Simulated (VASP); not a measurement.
Write the native input for VASP 6.6.1 that does the following.

```yaml
Task: single point
Functional: PBE
Potentials_or_basis: VASP PAW PBE potentials, release 64 (Ge_d, Cl)
Cutoff: 520 eV
k_mesh: 8 × 8 × 2
Occupations: fermi-dirac, width 0.05 eV
Spin: no spin polarisation
Further_INCAR_settings: ALGO = Normal; EDIFF = 1e-07; NBANDS = 37
```

The structure of GeCl2 lies in POSCAR:

```
GeCl2
1.0
    3.8819900000      0.0000000000      0.0000000000
   -1.9410000000      3.3619000000      0.0000000000
    0.0000000000      0.0000000000     13.2113800000
Ge Cl
2 4
Direct
    0.0023380000      0.0005410000      0.0009390000
    0.0117130000      0.0042100000      0.5021060000
    0.6634620000      0.3270620000      0.1132570000
    0.3275990000      0.6786460000      0.8899830000
    0.6733860000      0.3440950000      0.3871170000
    0.3382940000      0.6721170000      0.6111260000
```

The cell was built by a generator and needn't be a form met in nature.

The cell isn't the ideal one: atoms moved at random, drawn with an rms of 0.05 Å.

The input as run:

INCAR

```
PREC = Accurate
ENCUT = 520
EDIFF = 1E-7
ISMEAR = -1
SIGMA = 0.05
LREAL = False
LASPH = True
NELM = 100
ALGO = Normal
ISIF = 2
LWAVE = False
LCHARG = False
GGA = PE
NBANDS = 37
```

KPOINTS

```
regular mesh
0
Gamma
  8 8 2
```

Potentials or basis: VASP PAW PBE potentials, release 64 (Ge_d, Cl).

Run with:

```console
$ cat potpaw_PBE.64/Ge_d/POTCAR potpaw_PBE.64/Cl/POTCAR > POTCAR
$ mpirun -np 1 vasp_std > vasp.out
```

Results of the run:

```json
{"Pressure": "1.1 GPa", "Largest force": "0.320 eV/Å", "Band gap on the k mesh": "2.55 eV, indirect (least direct gap 2.89 eV)"}
```

Run time: 6.3 min on 1 thread of Intel(R) Xeon(R) Platinum 8488C (Sapphire Rapids), with other jobs on the host, peak memory 0.48 GiB.
